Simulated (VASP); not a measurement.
# Co2Si: a series over U, part 2 of 5

Aim: follow the moments and the gap of Co2Si as U grows. The start is a cell from a database of measured crystal structures.

VASP 6.6.1, plane waves and PAW; the level of theory is named at each step.

Still holding for the runs below: The magnetic state follows from one typed start and may not be the lowest. The k-mesh is coarse for a metal.

So far, largest spin moment in the PAW sphere (μB): step 2 (series over U, start order fm, U 0) 1.12.

## Step 3: Series over U, start order AFM, U 0

This step: r2SCAN, spin-polarised from an antiferromagnetic start; plane waves and PAW (Co, Si) (VASP 6.6.1).

INCAR reads:

```
SYSTEM = Co2Si
PREC = Normal
ENCUT = 350
EDIFF = 1E-06
NELM = 150
ISMEAR = 1
SIGMA = 0.05
LREAL = .FALSE.
ALGO = Normal
METAGGA = R2SCAN
LASPH = .TRUE.
NBANDS = 70
ISPIN = 2
MAGMOM = 2 -2 2 -2 2 -2 2 -2 0 0 0 0
LMAXMIX = 4
LORBIT = 11
LWAVE = .FALSE.
LCHARG = .FALSE.
KPAR = 2
AMIX = 0.2
BMIX = 1E-04
AMIX_MAG = 0.8
BMIX_MAG = 1E-04
NEDOS = 1200
```

POSCAR reads:

```
Co2Si
1.0
    4.9180000000      0.0000000000      0.0000000000
    0.0000000000      3.7380000000      0.0000000000
    0.0000000000      0.0000000000      7.1090000000
Co Si
8 4
Direct
    0.3260000000      0.7500000000      0.9380000000
    0.6740000000      0.2500000000      0.0620000000
    0.1740000000      0.2500000000      0.4380000000
    0.8260000000      0.7500000000      0.5620000000
    0.4620000000      0.7500000000      0.2820000000
    0.5380000000      0.2500000000      0.7180000000
    0.0380000000      0.2500000000      0.7820000000
    0.9620000000      0.7500000000      0.2180000000
    0.7980000000      0.7500000000      0.8890000000
    0.2020000000      0.2500000000      0.1110000000
    0.7020000000      0.2500000000      0.3890000000
    0.2980000000      0.7500000000      0.6110000000
```

KPOINTS reads:

```
Automatic mesh
0
Gamma
4 5 3
0 0 0
```

The projector-augmented-wave data sets are Co and Si (PBE family, release 64).

Command:

```bash
mpirun -np 2 vasp_std
```

The log of the run:

```text
[banner, memory and clock lines left out]
running    2 mpi-ranks, on    1 nodes
 distrk:  each k-point on    1 cores,    2 groups
 distr:  one band on    1 cores,    1 groups

 POSCAR found type information on POSCAR CoSi
 POSCAR found :  2 types and      12 ions
 [... a notice as in an earlier step ...]

 LDA part: xc-table for (None), standard interpolation
 POSCAR, INCAR and KPOINTS ok, starting setup
 FFT: planning ... GRIDC
 FFT: planning ... GRID_SOFT
 FFT: planning ... GRID
 WAVECAR not read
 entering main loop
       N       E                     dE             d eps       ncg     rms          rms(c)
DAV:   1     0.512410096589E+03    0.51241E+03   -0.27771E+04  5040   0.118E+03
DAV:   2    -0.106253410378E+03   -0.61866E+03   -0.57418E+03  5040   0.305E+02
DAV:   3    -0.166369555397E+03   -0.60116E+02   -0.54271E+02  5278   0.116E+02
DAV:   4    -0.168421536029E+03   -0.20520E+01   -0.20309E+01  5864   0.225E+01
DAV:   5    -0.168487868076E+03   -0.66332E-01   -0.66302E-01  6636   0.330E+00    0.402E+01
DAV:   6    -0.143912527353E+03    0.24575E+02   -0.59748E+01  5936   0.801E+01    0.193E+01
DAV:   7    -0.145390007573E+03   -0.14775E+01   -0.97551E+00  6324   0.475E+01    0.199E+01
DAV:   8    -0.144196803460E+03    0.11932E+01   -0.35517E+00  6118   0.356E+01    0.116E+01
DAV:   9    -0.144202671613E+03   -0.58682E-02   -0.97036E-01  6804   0.121E+01    0.671E+00
DAV:  10    -0.144172585594E+03    0.30086E-01   -0.39908E-01  7332   0.570E+00    0.156E+00
DAV:  11    -0.144210426946E+03   -0.37841E-01   -0.10743E-01  5752   0.255E+00    0.788E-01
DAV:  12    -0.144216508580E+03   -0.60816E-02   -0.17370E-02  6110   0.930E-01    0.490E-01
DAV:  13    -0.144219164473E+03   -0.26559E-02   -0.37141E-03  5792   0.409E-01    0.335E-01
DAV:  14    -0.144221029453E+03   -0.18650E-02   -0.20692E-03  7876   0.487E-01    0.152E-01
DAV:  15    -0.144221602553E+03   -0.57310E-03   -0.11006E-03  7460   0.266E-01    0.679E-02
DAV:  16    -0.144221676968E+03   -0.74414E-04   -0.27377E-04  5718   0.163E-01    0.454E-02
DAV:  17    -0.144221715063E+03   -0.38095E-04   -0.10040E-04  6384   0.885E-02    0.328E-02
DAV:  18    -0.144221737464E+03   -0.22401E-04   -0.41042E-05  8532   0.670E-02    0.181E-02
DAV:  19    -0.144221747888E+03   -0.10424E-04   -0.26326E-05  7616   0.499E-02    0.118E-02
DAV:  20    -0.144221752735E+03   -0.48479E-05   -0.91169E-06  5596   0.262E-02    0.962E-03
DAV:  21    -0.144221756545E+03   -0.38091E-05   -0.70777E-06  3662   0.330E-02    0.626E-03
DAV:  22    -0.144221757678E+03   -0.11334E-05   -0.61201E-06  5114   0.158E-02    0.608E-03
DAV:  23    -0.144221758712E+03   -0.10338E-05   -0.25254E-06  2730   0.174E-02    0.442E-03
DAV:  24    -0.144221759159E+03   -0.44692E-06   -0.42284E-06  3112   0.236E-02
   1 F= -.14422176E+03 E0= -.14422142E+03  d E =-.103033E-02  mag=    -0.0000
```

Wall time 2.1 min (2 MPI ranks of Intel Xeon 6975P-C (Granite Rapids), shared host); peak memory 0.45 GiB.

OUTCAR, selected parts (step 3):

```text
 Found     18 irreducible k-points:

   NELECT =      88.0000    total number of electrons

 E-fermi :  11.1802

 spin component 1
 k-point     1 :       0.0000    0.0000    0.0000
  band No.  band energies     occupation
    ...
     39      10.4891      1.00000
     40      10.5859      1.00000
     41      10.7393      1.00000
     42      10.7408      1.00000
     43      10.8013      1.00000
     44      11.2010      0.17908
     45      11.3984     -0.00000
     46      11.5749     -0.00000
     47      11.9051     -0.00000
     48      12.0393     -0.00000
    ...

 k-point     2 :       0.2500    0.0000    0.0000
  band No.  band energies     occupation
    ...
     40      10.6195      1.00000
     41      10.6483      1.00000
     42      10.7115      1.00000
     43      10.8729      1.00000
     44      11.0527      1.00093
     45      11.4269     -0.00000
     46      11.8872     -0.00000
     47      12.0249     -0.00000
     48      12.8226      0.00000
     49      13.8032      0.00000
    ...

 k-point     3 :       0.5000    0.0000    0.0000
  band No.  band energies     occupation
    ...
     40      10.6623      1.00000
     41      10.6970      1.00000
     42      10.8943      1.00000
     43      10.9054      1.00000
     44      10.9421      1.00000
     45      11.4210     -0.00000
     46      11.9074     -0.00000
     47      13.1326      0.00000
     48      13.5939      0.00000
     49      13.8938      0.00000
    ...

 k-point     4 :       0.0000    0.2000    0.0000
  band No.  band energies     occupation
    ...
     39      10.3490      1.00000
     40      10.4741      1.00000
     41      10.6356      1.00000
     42      10.7685      1.00000
     43      10.8416      1.00000
     44      11.2596     -0.02356
     45      11.3987     -0.00000
     46      11.5748     -0.00000
     47      11.8070     -0.00000
     48      12.2967      0.00000
    ...

  Total       -8.7223164     -8.6618654     -8.4731549     -0.0000000      0.0000000      0.0000000
  in kB     -106.9316048   -106.1905031   -103.8769983     -0.0000000      0.0000000      0.0000000
  external PRESSURE =    -105.6663687 kB  Pullay stress =       0.0000000 kB

 POSITION                                       TOTAL-FORCE (eV/Angst)
 -----------------------------------------------------------------------------------
      1.60327      2.80350      6.66824        -0.142449      0.000000      0.163975
      3.31473      0.93450      0.44076         0.142449     -0.000000     -0.163975
      0.85573      0.93450      3.11374         0.142449     -0.000000      0.163975
      4.06227      2.80350      3.99526        -0.142449      0.000000     -0.163975
      2.27212      2.80350      2.00474        -0.190410     -0.000000      0.043103
      2.64588      0.93450      5.10426         0.190410     -0.000000     -0.043103
      0.18688      0.93450      5.55924         0.190410     -0.000000      0.043103
      4.73112      2.80350      1.54976        -0.190410      0.000000     -0.043103
      3.92456      2.80350      6.31990        -0.056349      0.000000      0.251258
      0.99344      0.93450      0.78910         0.056349      0.000000     -0.251258
      3.45244      0.93450      2.76540         0.056349      0.000000      0.251258
      1.46556      2.80350      4.34360        -0.056349      0.000000     -0.251258
 -----------------------------------------------------------------------------------
    total drift:                                0.000000      0.000000      0.000000

  FREE ENERGIE OF THE ION-ELECTRON SYSTEM (eV)
  ---------------------------------------------------
  free  energy   TOTEN  =      -144.2217591586 eV

  energy  without entropy=     -144.2207288307  energy(sigma->0) =     -144.22141572

 total charge
# of ion       s       p       d       tot
------------------------------------------
    1        0.468   0.605   7.441   8.514
    2        0.468   0.605   7.441   8.514
    3        0.468   0.605   7.441   8.514
    4        0.468   0.605   7.441   8.514
    5        0.449   0.576   7.405   8.430
    6        0.449   0.576   7.405   8.430
    7        0.449   0.576   7.405   8.430
    8        0.449   0.576   7.405   8.430
    9        0.716   0.905   0.000   1.621
   10        0.716   0.905   0.000   1.621
   11        0.716   0.905   0.000   1.621
   12        0.716   0.905   0.000   1.621
--------------------------------------------------
tot          6.535   8.342  59.385  74.261

 magnetization (x)
# of ion       s       p       d       tot
------------------------------------------
    1        0.009   0.010   0.719   0.738
    2       -0.009  -0.010  -0.719  -0.738
    3        0.009   0.010   0.719   0.738
    4       -0.009  -0.010  -0.719  -0.738
    5        0.003   0.005   0.613   0.621
    6       -0.003  -0.005  -0.613  -0.621
    7        0.003   0.005   0.613   0.621
    8       -0.003  -0.005  -0.613  -0.621
    9        0.002   0.006   0.000   0.008
   10       -0.002  -0.006   0.000  -0.008
   11        0.002   0.006   0.000   0.008
   12       -0.002  -0.006   0.000  -0.008
--------------------------------------------------
tot          0.000   0.000   0.000   0.000

[... 9 parts as in an earlier step ...]

[... 4 further parts left out ...]
```

This step gave:

```
electronic cycles       : 24
free energy (TOTEN)     : -144.2218 eV
energy at zero smearing : -144.2214 eV
Fermi energy            : 11.18 eV
DOS at the Fermi level  : 15.66 states/eV/cell
```

Spin moment in the PAW sphere by atom:

```tsv
atom	spin moment in the PAW sphere (μB)
Co1	0.738
Co2	-0.738
Co3	0.738
Co4	-0.738
Co5	0.621
Co6	-0.621
Co7	0.621
Co8	-0.621
Si9	0.008
Si10	-0.008
Si11	0.008
Si12	-0.008
```

The density of states has structure finer than the step of the table below, so its rows give means over 1 eV, whole bins alone (the curve runs from -12.0 to 7.96 eV). Peaks (eV: height): total up = total down -2.1: 11.1, -1.6: 13.7, -1.2: 15.5, -0.8: 12.2; Co s up = Co s down -7.1: 0.671, -6.9: 1.40, -6.6: 0.754, 6.1: 0.735; Co p up -4.4: 0.650, -3.9: 0.743, -3.4: 0.701, 6.8: 0.975; Co p down -4.4: 0.650, -3.9: 0.742, -3.4: 0.701, 6.8: 0.975; Co d up = Co d down -1.6: 12.2, -1.2: 13.9, -0.8: 10.9, -0.4: 9.67.

Means over bins of 0.070 eV. The density of states by energy, zero at the Fermi level; means over each step; 7 of 9 lines; values in states/eV/cell:

```tsv
energy (eV)	total up = total down	Co s up = Co s down	Co p up	Co p down	Co d up = Co d down	Si s up	Si s down
-11	0.874	0.198	0.0753	0.0753	0.0187	0.247	0.247
-10	0.998	0.140	0.119	0.119	0.0577	0.306	0.306
-9	1.46	0.108	0.177	0.177	0.186	0.485	0.485
-8	0.226	0.00727	0.0208	0.0208	0.0483	0.0755	0.0755
-7	1.13	0.298	0.0938	0.0938	0.175	0.0259	0.0259
-6	1.89	0.306	0.167	0.167	0.497	0.0662	0.0662
-5	2.78	0.258	0.254	0.254	1.12	0.0379	0.0379
-4	4.99	0.142	0.442	0.442	2.75	0.0158	0.0158
-3	6.52	0.0770	0.341	0.341	4.95	0.0108	0.0108
-2	8.69	0.0655	0.286	0.286	7.37	0.0119	0.0119
-1	11.0	0.0663	0.275	0.275	9.86	0.0205	0.0205
0	5.14	0.0434	0.168	0.168	4.56	0.0126	0.0126
1	3.05	0.0585	0.174	0.174	2.43	0.0207	0.0207
2	2.22	0.0776	0.214	0.214	1.34	0.0781	0.0781
3	1.66	0.0851	0.159	0.159	0.796	0.131	0.131
4	2.03	0.149	0.200	0.200	0.775	0.143	0.143
5	2.08	0.249	0.255	0.255	0.679	0.0689	0.0689
6	1.91	0.246	0.257	0.257	0.537	0.0590	0.0590
7	2.37	0.292	0.400	0.400	0.575	0.0850	0.0850
```

Force by atom:

```tsv
atom	x (eV/Å)	y (eV/Å)	z (eV/Å)	size
Co1	-0.142	0.000	0.164	0.217
Co2	0.142	0.000	-0.164	0.217
Co3	0.142	0.000	0.164	0.217
Co4	-0.142	0.000	-0.164	0.217
Co5	-0.190	0.000	0.043	0.195
Co6	0.190	0.000	-0.043	0.195
Co7	0.190	0.000	0.043	0.195
Co8	-0.190	0.000	-0.043	0.195
Si9	-0.056	0.000	0.251	0.257
Si10	0.056	0.000	-0.251	0.257
Si11	0.056	0.000	0.251	0.257
Si12	-0.056	0.000	-0.251	0.257
```

Energy at zero smearing: -144.22142 eV.

## Step 4: Series over U, start order fm, U 1

This step: r2SCAN, DFT+U (Co d 1 eV), spin-polarised from a ferromagnetic start; plane waves and PAW (Co, Si) (VASP 6.6.1).

INCAR: that of step 3 with these lines changed.

```diff
@@ -13,3 +13,9 @@
 ISPIN = 2
-MAGMOM = 2 -2 2 -2 2 -2 2 -2 0 0 0 0
+MAGMOM = 2 2 2 2 2 2 2 2 0 0 0 0
+LDAU = .TRUE.
+LDAUTYPE = 2
+LDAUL = 2 -1
+LDAUU = 1 0
+LDAUJ = 0 0
+LDAUPRINT = 1
 LMAXMIX = 4
```

POSCAR is that of step 3.

KPOINTS is that of step 3.

Command:

```bash
mpirun -np 2 vasp_std
```

The log of the run:

```text
[... set-up lines as in an earlier step ...]
 entering main loop
       N       E                     dE             d eps       ncg     rms          rms(c)
DAV:   1     0.519915167429E+03    0.51992E+03   -0.28191E+04  5040   0.119E+03
DAV:   2    -0.984782809012E+02   -0.61839E+03   -0.56962E+03  5040   0.304E+02
DAV:   3    -0.158114837939E+03   -0.59637E+02   -0.54032E+02  5304   0.115E+02
DAV:   4    -0.160048361576E+03   -0.19335E+01   -0.19139E+01  5822   0.219E+01
[...]
DAV:  21    -0.137970243711E+03   -0.92018E-05   -0.57983E-06  4622   0.312E-02    0.708E-03
DAV:  22    -0.137970246358E+03   -0.26472E-05   -0.81108E-06  4804   0.174E-02    0.430E-03
DAV:  23    -0.137970246986E+03   -0.62870E-06   -0.88069E-07  3042   0.682E-03
   1 F= -.13797025E+03 E0= -.13797022E+03  d E =-.697340E-04  mag=     6.9407
```

Wall time 2 min (2 MPI ranks); peak memory 0.46 GiB; 4 min of CPU time.

OUTCAR, selected parts (step 4):

```text
  Total       -7.4268345     -7.0761571     -8.6166139      0.0000000      0.0000000      0.0000000
  in kB      -91.0495891    -86.7504460   -105.6357401      0.0000000      0.0000000      0.0000000
  external PRESSURE =     -94.4785917 kB  Pullay stress =       0.0000000 kB

 POSITION                                       TOTAL-FORCE (eV/Angst)
 -----------------------------------------------------------------------------------
      1.60327      2.80350      6.66824         0.153371      0.000000      0.272382
      3.31473      0.93450      0.44076        -0.153371      0.000000     -0.272382
      0.85573      0.93450      3.11374        -0.153371     -0.000000      0.272382
      4.06227      2.80350      3.99526         0.153371     -0.000000     -0.272382
      2.27212      2.80350      2.00474        -0.022848     -0.000000     -0.256076
      2.64588      0.93450      5.10426         0.022848      0.000000      0.256076
      0.18688      0.93450      5.55924         0.022848     -0.000000     -0.256076
      4.73112      2.80350      1.54976        -0.022848     -0.000000      0.256076
      3.92456      2.80350      6.31990        -0.283189     -0.000000      0.377512
      0.99344      0.93450      0.78910         0.283189     -0.000000     -0.377512
      3.45244      0.93450      2.76540         0.283189      0.000000      0.377512
      1.46556      2.80350      4.34360        -0.283189     -0.000000     -0.377512
 -----------------------------------------------------------------------------------
    total drift:                                0.000000      0.000000      0.000000

  FREE ENERGIE OF THE ION-ELECTRON SYSTEM (eV)
  ---------------------------------------------------
  free  energy   TOTEN  =      -137.9702469864 eV

  energy  without entropy=     -137.9701772525  energy(sigma->0) =     -137.97022374

 magnetization (x)
# of ion       s       p       d       tot
------------------------------------------
    1       -0.011  -0.042   0.762   0.709
    2       -0.011  -0.042   0.762   0.709
    3       -0.011  -0.042   0.762   0.709
    4       -0.011  -0.042   0.762   0.709
    5       -0.001  -0.021   1.287   1.265
    6       -0.001  -0.021   1.287   1.265
    7       -0.001  -0.021   1.287   1.265
    8       -0.001  -0.021   1.287   1.265
    9       -0.008  -0.044   0.000  -0.053
   10       -0.008  -0.044   0.000  -0.053
   11       -0.008  -0.044   0.000  -0.053
   12       -0.008  -0.044   0.000  -0.053
--------------------------------------------------
tot         -0.084  -0.430   8.198   7.684

[... 2 parts as in an earlier step ...]

[... 1 further part left out ...]
[key lines of the parts left out:]
E-fermi :  11.0873
```

A U on the itinerant d states of such a compound is hard to justify; it moves the bands at the Fermi level and favours large moments.

Energy at zero smearing: -137.97022 eV.

## Step 5: Series over U, start order AFM, U 1

This step: r2SCAN, DFT+U (Co d 1 eV), spin-polarised from an antiferromagnetic start; plane waves and PAW (Co, Si) (VASP 6.6.1).

INCAR: that of step 4 with these lines changed.

```diff
@@ -13,3 +13,3 @@
 ISPIN = 2
-MAGMOM = 2 2 2 2 2 2 2 2 0 0 0 0
+MAGMOM = 2 -2 2 -2 2 -2 2 -2 0 0 0 0
 LDAU = .TRUE.
```

POSCAR is that of step 4.

KPOINTS is that of step 4.

Command:

```bash
mpirun -np 2 vasp_std
```

The log of the run:

```text
[... set-up lines as in an earlier step ...]
 entering main loop
       N       E                     dE             d eps       ncg     rms          rms(c)
DAV:   1     0.519913477187E+03    0.51991E+03   -0.27852E+04  5040   0.118E+03
DAV:   2    -0.970138161239E+02   -0.61693E+03   -0.57256E+03  5040   0.304E+02
DAV:   3    -0.158463893377E+03   -0.61450E+02   -0.55679E+02  5284   0.118E+02
DAV:   4    -0.160523597712E+03   -0.20597E+01   -0.20396E+01  5840   0.227E+01
[...]
DAV:  34    -0.137450471809E+03   -0.79824E-05   -0.22938E-05  5548   0.247E-02    0.414E-03
DAV:  35    -0.137450473230E+03   -0.14208E-05   -0.22947E-06  2844   0.121E-02    0.335E-03
DAV:  36    -0.137450473912E+03   -0.68174E-06   -0.23119E-06  2732   0.113E-02
   1 F= -.13745047E+03 E0= -.13745064E+03  d E =0.508394E-03  mag=    -0.0000
```

The job ended after 3.4 min (2 MPI ranks; peak memory 0.46 GiB; 6.8 min of CPU time).

From OUTCAR (step 5):

```text
  Total       -4.9567881     -4.7958800     -6.4107513      0.0000000      0.0000000      0.0000000
  in kB      -60.7679522    -58.7952921    -78.5928754      0.0000000      0.0000000      0.0000000
  external PRESSURE =     -66.0520399 kB  Pullay stress =       0.0000000 kB

 POSITION                                       TOTAL-FORCE (eV/Angst)
 -----------------------------------------------------------------------------------
      1.60327      2.80350      6.66824        -0.177050      0.000000      0.393500
      3.31473      0.93450      0.44076         0.177050      0.000000     -0.393500
      0.85573      0.93450      3.11374         0.177050      0.000000      0.393500
      4.06227      2.80350      3.99526        -0.177050     -0.000000     -0.393500
      2.27212      2.80350      2.00474        -0.315734     -0.000000     -0.036322
      2.64588      0.93450      5.10426         0.315734     -0.000000      0.036322
      0.18688      0.93450      5.55924         0.315734     -0.000000     -0.036322
      4.73112      2.80350      1.54976        -0.315734      0.000000      0.036322
      3.92456      2.80350      6.31990        -0.025383      0.000000      0.273207
      0.99344      0.93450      0.78910         0.025383      0.000000     -0.273207
      3.45244      0.93450      2.76540         0.025383      0.000000      0.273207
      1.46556      2.80350      4.34360        -0.025383      0.000000     -0.273207
 -----------------------------------------------------------------------------------
    total drift:                                0.000000      0.000000      0.000000

  FREE ENERGIE OF THE ION-ELECTRON SYSTEM (eV)
  ---------------------------------------------------
  free  energy   TOTEN  =      -137.4504739120 eV

  energy  without entropy=     -137.4509823065  energy(sigma->0) =     -137.45064338

 magnetization (x)
# of ion       s       p       d       tot
------------------------------------------
    1        0.011   0.011   0.999   1.021
    2       -0.011  -0.011  -0.999  -1.021
    3        0.011   0.011   0.999   1.021
    4       -0.011  -0.011  -0.999  -1.021
    5        0.009   0.010   1.134   1.152
    6       -0.009  -0.010  -1.134  -1.152
    7        0.009   0.010   1.134   1.152
    8       -0.009  -0.010  -1.134  -1.152
    9        0.002   0.011   0.000   0.013
   10       -0.002  -0.011   0.000  -0.013
   11        0.002   0.011   0.000   0.013
   12       -0.002  -0.011   0.000  -0.013
--------------------------------------------------
tot          0.000   0.000   0.000   0.000

[... 2 parts as in an earlier step ...]

[... 1 further part left out ...]
[key lines of the parts left out:]
E-fermi :  11.2820
```

Energy at zero smearing: -137.45064 eV.

The run ends at a pressure of -6.61 GPa, with forces up to 0.43 eV/Å.

(Continued in part 3 of 5.)

[Lines on the potential files, build, host, timing and source positions are cut from VASP's logs without a mark.]

[Logs are printed without paths, hosts, clocks, repeated set-up lines and the standing remarks that a program may print on its own settings, such as how far it seeks lower states.]

[Hosts, paths, dates, database ids (printed as entryN), source tags and the programs' standing remarks are cut or masked in the printed files.]

[In band tables of VASP the shares of atoms and orbitals are scaled to a sum of 1 inside the atoms' spheres.]

[Runs that stopped without an error message from VASP are left out.]
